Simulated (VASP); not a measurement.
# CaCeAs2 (P4/nmm) in VASP: single point with PBE

Aim: the single point of CaCeAs2 with PBE.

Program: VASP 6.6.1. These are calculated values, not measurements. Logs are shortened: lines on timing, memory, paths and dates and some standing lists are left out, and cuts for length are marked.

### Step 1. Starting point

It takes space group P4/nmm (No. 129, tetragonal). The conventional cell has a = 4.188 Å, b = 4.188 Å, c = 10.810 Å, α = 90.00°, β = 90.00°, γ = 90.00°. Around Ca (site symmetry -4m2) lie 4 As at 2.82 Å and 4 Ca at 2.96 Å. As (site symmetry 4mm) is surrounded by 4 Ca at 2.82 Å and 4 Ce at 3.14 Å. As (site symmetry -4m2) has 4 As at 2.96 Å and 4 Ce at 3.24 Å as nearest neighbours. Ce (site symmetry 4mm) has 8 As at 3.14 to 3.24 Å and 4 Ca at 3.60 Å as nearest neighbours.

The cell was built by a generator and needn't be a form met in nature.

### Step 2. Single point, PBE

INCAR

```
ALGO = Normal
EDIFF = 1E-6
ENCUT = 520
GGA = PE
ISIF = 2
ISMEAR = -1
LASPH = T
LCHARG = F
LREAL = F
LWAVE = F
NBANDS = 42
NELM = 100
PREC = Accurate
SIGMA = 0.1
```

KPOINTS

```
k-points
0
Gamma
  4 4 2
```

POSCAR

```
CaCeAs2
1.0
    4.1877580000      0.0000000000      0.0000000000
    0.0000000000      4.1877580000      0.0000000000
    0.0000000000      0.0000000000     10.8103030000
Ca As Ce
2 4 2
Direct
    0.7500000000      0.2500000000      0.0000000000
    0.2500000000      0.7500000000      0.0000000000
    0.2500000000      0.2500000000      0.1747000000
    0.7500000000      0.7500000000      0.8253000000
    0.7500000000      0.2500000000      0.5000000000
    0.2500000000      0.7500000000      0.5000000000
    0.2500000000      0.2500000000      0.7293000000
    0.7500000000      0.7500000000      0.2707000000
```

Potentials or basis: VASP PAW PBE potentials, release 64 (Ca_sv, As, Ce).

Started as:

```bash
$ cat potpaw_PBE.64/Ca_sv/POTCAR potpaw_PBE.64/As/POTCAR potpaw_PBE.64/Ce/POTCAR > POTCAR
$ mpirun -np 1 vasp_std > vasp.out
```

OUTCAR:

```text
EDIFF = 1E-6
   ENCUT = 520
   GGA = PE
   ISIF = 2
   ISMEAR = -1
   LASPH = T
   LREAL = F
   NELM = 100
   PREC = Accurate

 ion  position               nearest neighbor table
   1  0.750  0.250  0.000-   3 2.82   4 2.82   4 2.82   3 2.82   2 2.96   2 2.96   2 2.96   2 2.96

   2  0.250  0.750  0.000-   3 2.82   4 2.82   3 2.82   4 2.82   1 2.96   1 2.96   1 2.96   1 2.96

   3  0.250  0.250  0.175-   1 2.82   2 2.82   2 2.82   1 2.82
   4  0.750  0.750  0.825-   1 2.82   2 2.82   1 2.82   2 2.82
   5  0.750  0.250  0.500-
   6  0.250  0.750  0.500-
   7  0.250  0.250  0.729-
   8  0.750  0.750  0.271-

  LATTYP: Found a simple tetragonal cell.
 ALAT       =     4.1877580000
 C/A-ratio  =     2.5814058501

  Lattice vectors:

 A1 = (   4.1877580000,   0.0000000000,   0.0000000000)
 A2 = (   0.0000000000,   4.1877580000,   0.0000000000)
 A3 = (   0.0000000000,   0.0000000000,  10.8103030000)

Analysis of symmetry for initial positions (statically):
=====================================================================
 Subroutine PRICEL returns:
 Original cell was already a primitive cell.

 Routine SETGRP: Setting up the symmetry group for a
 simple tetragonal supercell.

 Subroutine GETGRP returns: Found 16 space group operations
 (whereof  4 operations were pure point group operations)
 out of a pool of 16 trial point group operations.

The static configuration has the point symmetry C_2h.
 The point group associated with its full space group is D_4h.

Analysis of symmetry for dynamics (positions and initial velocities):
=====================================================================
 Subroutine PRICEL returns:
 Original cell was already a primitive cell.

 Routine SETGRP: Setting up the symmetry group for a
 simple tetragonal supercell.

 Subroutine GETGRP returns: Found 16 space group operations
 (whereof  4 operations were pure point group operations)
 out of a pool of 16 trial point group operations.

The dynamic configuration has the point symmetry C_2h.
 The point group associated with its full space group is D_4h.

 Subroutine INISYM returns: Found 16 space group operations
 (whereof  4 operations are pure point group operations),
 and found     1 'primitive' translations

----------------------------------------------------------------------------------------

                                     Primitive cell

  volume of cell :     189.5837

  direct lattice vectors                    reciprocal lattice vectors
     4.187758000  0.000000000  0.000000000     0.238791258  0.000000000  0.000000000
     0.000000000  4.187758000  0.000000000     0.000000000  0.238791258  0.000000000
     0.000000000  0.000000000 10.810303000     0.000000000  0.000000000  0.092504345

  length of vectors
     4.187758000  4.187758000 10.810303000     0.238791258  0.238791258  0.092504345

  position of ions in fractional coordinates (direct lattice)
     0.750000000  0.250000000  0.000000000
     0.250000000  0.750000000  0.000000000
     0.250000000  0.250000000  0.174700000
     0.750000000  0.750000000  0.825300000
     0.750000000  0.250000000  0.500000000
     0.250000000  0.750000000  0.500000000
     0.250000000  0.250000000  0.729300000
     0.750000000  0.750000000  0.270700000

  ion indices of the primitive-cell ions
   primitive index   ion index
                 1           1
                 2           2
                 3           3
                 4           4
                 5           5
                 6           6
                 7           7
                 8           8

----------------------------------------------------------------------------------------

 KPOINTS: k-points

Automatic generation of k-mesh.
 Grid dimensions read from file:
 generate k-points for:    4    4    2

 Generating k-lattice:

  Cartesian coordinates                     Fractional coordinates (reciprocal lattice)
     0.059697814  0.000000000  0.000000000     0.250000000  0.000000000  0.000000000
     0.000000000  0.059697814  0.000000000     0.000000000  0.250000000  0.000000000
     0.000000000  0.000000000  0.046252173     0.000000000  0.000000000  0.500000000

  Length of vectors
     0.059697814  0.059697814  0.046252173

  Shift w.r.t. Gamma in fractional coordinates (k-lattice)
     0.000000000  0.000000000  0.000000000

 Subroutine IBZKPT returns following result:
 ===========================================

 Found     12 irreducible k-points:

 Following reciprocal coordinates:
            Coordinates               Weight
  0.000000  0.000000  0.000000      1.000000
  0.250000  0.000000  0.000000      4.000000
  0.500000  0.000000  0.000000      2.000000
  0.250000  0.250000  0.000000      4.000000
  0.500000  0.250000  0.000000      4.000000
  0.500000  0.500000  0.000000      1.000000
  0.000000  0.000000  0.500000      1.000000
  0.250000  0.000000  0.500000      4.000000
  0.500000  0.000000  0.500000      2.000000
  0.250000  0.250000  0.500000      4.000000
  0.500000  0.250000  0.500000      4.000000
  0.500000  0.500000  0.500000      1.000000
   k-points           NKPTS =     12   k-points in BZ     NKDIM =     12   number of bands    NBANDS=     42
   number of dos      NEDOS =    301   number of ions     NIONS =      8
   total plane-waves  NPLWV =  81920
   dimension x,y,z NGX =    32 NGY =   32 NGZ =   80
   dimension x,y,z NGXF=    64 NGYF=   64 NGZF=  160
   ions per type =               2   4   2
   NGX,Y,Z   is equivalent  to a cutoff of  12.70, 12.70, 12.30 a.u.
   NGXF,Y,Z  is equivalent  to a cutoff of  25.41, 25.41, 24.61 a.u.
 SYSTEM =  unknown system
   PREC   = accura    normal or accurate (medium, high low for compatibility)
   ISTART =      0    job   : 0-new  1-cont  2-samecut
   ICHARG =      2    charge: 1-file 2-atom 10-const
   ISPIN  =      1    spin polarized calculation?
   LNONCOLLINEAR =      F non collinear calculations
   LSORBIT =      F    spin-orbit coupling
   LASPH  =      T    aspherical Exc in radial PAW
   ENCUT  =  520.0 eV  38.22 Ry    6.18 a.u.   7.79  7.79 20.10*2*pi/ulx,y,z
   NELM   =    100;   NELMIN=  2; NELMDL= -5     # of ELM steps
   EDIFF  = 0.1E-05   stopping-criterion for ELM
   LREAL  =      F    real-space projection
   EDIFFG = 0.1E-04   stopping-criterion for IOM
   NSW    =      0    number of steps for IOM
   IBRION =     -1    ionic relax: 0-MD 1-quasi-New 2-CG
   NFREE  =      0    steps in history (QN), initial steepest desc. (CG)
   ISIF   =      2    stress and relaxation
   ISYM   =      2    0-nonsym 1-usesym 2-fastsym
   POTIM  = 0.5000    time-step for ionic-motion
   TEBEG  =    0.0;   TEEND  =   0.0 temperature during run
   PSTRESS=    0.0 pullay stress
   NELECT =      64.0000    total number of electrons
   NUPDOWN=      -1.0000    fix difference up-down
   EMIN   =  10.00;   EMAX   =-10.00  energy-range for DOS
   EFERMI =   0.00;   METHOD = LEGACY
   ISMEAR =    -1;   SIGMA  =   0.10  broadening in eV -4-tet -1-fermi 0-gaus
   EFERMI_NEDOS =   21; number of points for ismear=-14 and -15
   IALGO  =     38    algorithm
   IMIX   =      4    mixing-type and parameters
     AMIX     =   0.40;   BMIX     =  1.00
     AMIX_MAG =   1.60;   BMIX_MAG =  1.00
  volume/ion in A,a.u.               =      23.70       159.92
  Fermi-wavevector in a.u.,A,eV,Ry     =   1.139903  2.154104 17.679116  1.299378
  Thomas-Fermi vector in A             =   2.276606
   LORBIT       =      0    0 simple, 1 ext, 2 COOP (PROOUT), +10 PAW based schemes
   GGA     = PE    functional components
   LHFCALC =     F    Hartree Fock is set to
   AEXX    =    0.0000 exact exchange contribution
   IVDW    =     0    specifies the selected vdW correction
   LEPSILON=     F    determine dielectric tensor
   LRPA    =     F    only Hartree local field effects (RPA)
 non-spin polarized calculation
  energy-cutoff  :      520.00
  volume of cell :      189.58
 maximum number of plane-waves:      5120
 NGX is ok and might be reduce to    32
   NGX = 15   NGY = 15   NGZ = 41

 number of electron      64.0000001 magnetization

 Free energy of the ion-electron system (eV)
  ---------------------------------------------------
  ext. energy  EPLUGINS =         0.00000000
  ---------------------------------------------------
  free energy    TOTEN  =       -40.39103295 eV

  energy without entropy =      -39.80769144  energy(sigma->0) =      -40.09936220

 E-fermi :   5.9803     XC(G=0): -10.2153

 val. band max:        5.9420260801   @ k =   0.5000   0.5000   0.0000
 cond. band min:       5.9821595595   @ k =   0.2500   0.2500   0.0000
 fundamental gap:      0.0401334794
 Fermi energy:         5.9802605291

 k-point     1 :       0.0000    0.0000    0.0000
  band No.  band energies     occupation
      1     -34.6759      2.00000
      2     -34.4067      2.00000
      3     -28.7512      2.00000
      4     -28.7512      2.00000
      5     -16.1514      2.00000
      6     -16.1514      2.00000
[... 34 lines left out ...]
     41       6.3524      0.04724
     42       6.4520      0.01772

 k-point     2 :       0.2500    0.0000    0.0000
  band No.  band energies     occupation
      1     -34.6360      2.00000
      2     -34.4456      2.00000
      3     -28.7441      2.00000
      4     -28.7441      2.00000
      5     -16.0667      2.00000
      6     -16.0356      2.00000
[... 34 lines left out ...]
     41       6.4050      0.02821
     42       6.4153      0.02548

 k-point     3 :       0.5000    0.0000    0.0000
  band No.  band energies     occupation
      1     -34.5403      2.00000
      2     -34.5403      2.00000
      3     -28.7369      2.00000
      4     -28.7369      2.00000
      5     -15.8123      2.00000
      6     -15.8123      2.00000
[... 357 lines left out ...]
      4     -28.7301      2.00000
      5     -16.1870      2.00000
      6     -16.1870      2.00000
[... 34 lines left out ...]
     41       6.3731      0.03858
     42       6.3732      0.03854

 k-point    12 :       0.5000    0.5000    0.5000
  band No.  band energies     occupation
      1     -34.5366      2.00000
      2     -34.5366      2.00000
      3     -28.7234      2.00000
      4     -28.7234      2.00000
      5     -16.3564      2.00000
      6     -16.3564      2.00000
[... 34 lines left out ...]
     41       6.3729      0.03868
     42       6.3731      0.03858

------------------------ aborting loop because EDIFF is reached ----------------------------------------

  FORCE on cell =-STRESS in cart. coord.  units (eV):
  Direction    XX          YY          ZZ          XY          YZ          ZX
  --------------------------------------------------------------------------------------
  -------------------------------------------------------------------------------------
  Total        3.3458665      3.3458665      6.6776751      0.0000000      0.0000000      0.0000000
  in kB       28.2760129     28.2760129     56.4332219      0.0000000      0.0000000      0.0000000
  external PRESSURE =      37.6617492 kB  Pullay stress =       0.0000000 kB

 VOLUME and BASIS-vectors are now :
 -----------------------------------------------------------------------------
  energy-cutoff  :      520.00
  volume of cell :      189.58
      direct lattice vectors                 reciprocal lattice vectors
     4.187758000  0.000000000  0.000000000     0.238791258  0.000000000  0.000000000
     0.000000000  4.187758000  0.000000000     0.000000000  0.238791258  0.000000000
     0.000000000  0.000000000 10.810303000     0.000000000  0.000000000  0.092504345

 POSITION                                       TOTAL-FORCE (eV/Angst)
 -----------------------------------------------------------------------------------
      3.14082      1.04694      0.00000        -0.000000     -0.000000      0.000000
      1.04694      3.14082      0.00000        -0.000000      0.000000      0.000000
      1.04694      1.04694      1.88856         0.000000      0.000000      1.113759
      3.14082      3.14082      8.92174         0.000000     -0.000000     -1.113759
      3.14082      1.04694      5.40515        -0.000000     -0.000000      0.000000
      1.04694      3.14082      5.40515        -0.000000     -0.000000      0.000000
      1.04694      1.04694      7.88395        -0.000000      0.000000     -2.243148
      3.14082      3.14082      2.92635         0.000000      0.000000      2.243148
 -----------------------------------------------------------------------------------
    total drift:                                0.000000     -0.000000     -0.000000

  FREE ENERGIE OF THE ION-ELECTRON SYSTEM (eV)
  ---------------------------------------------------
  free  energy   TOTEN  =       -40.3910329491 eV

  energy  without entropy=      -39.8076914429  energy(sigma->0) =      -40.09936220
```

Wall time 6.4 min (1 thread of Intel Xeon Platinum 8488C (Sapphire Rapids), shared host); peak memory 0.32 GiB.

Results:

```yaml
Free_energy: -40.3910 eV
Pressure: 3.8 GPa
Largest_force: 2.243 eV/Å
Band_gap_on_the_k_mesh: none (metal or under the smearing width)
```

Forces on the atoms (eV/Å):
```
Ca   0.000  0.000  0.000
Ca   0.000  0.000  0.000
As   0.000  0.000  1.114
As   0.000  0.000 -1.114
As   0.000  0.000  0.000
As   0.000  0.000  0.000
Ce   0.000  0.000 -2.243
Ce   0.000  0.000  2.243
```

Stress tensor (GPa, compression positive):
```
2.83 0.00 0.00
0.00 2.83 0.00
0.00 0.00 5.64
```

Levels at points of the mesh, in eV from the Fermi level:
| k point | band 30 | band 31 | band 32 | band 33 | band 34 | band 35 |
| --- | --- | --- | --- | --- | --- | --- |
| (0.00, 0.00, 0.00) | -1.31 | -0.54 | -0.42 | 0.11 | 0.19 | 0.26 |
| (0.50, 0.00, 0.00) | -1.02 | -0.90 | -0.90 | 0.10 | 0.10 | 0.25 |
| (0.50, 0.50, 0.00) | -1.64 | -0.04 | -0.04 | 0.27 | 0.27 | 0.31 |
| (0.00, 0.00, 0.50) | -1.41 | -0.45 | -0.07 | -0.06 | 0.28 | 0.28 |
| (0.50, 0.00, 0.50) | -1.04 | -0.78 | -0.78 | 0.03 | 0.03 | 0.27 |
| (0.50, 0.50, 0.50) | -1.69 | -0.04 | -0.04 | 0.27 | 0.27 | 0.30 |

Caveat: the k mesh is coarse (spacing up to 0.38 Å⁻¹), so the values aren't converged; without U or exact exchange the f levels are misplaced, which can close gaps and shift moments and volumes; forces of over 1 eV/Å show positions far from the minimum, so gaps and moduli don't describe the material at rest.
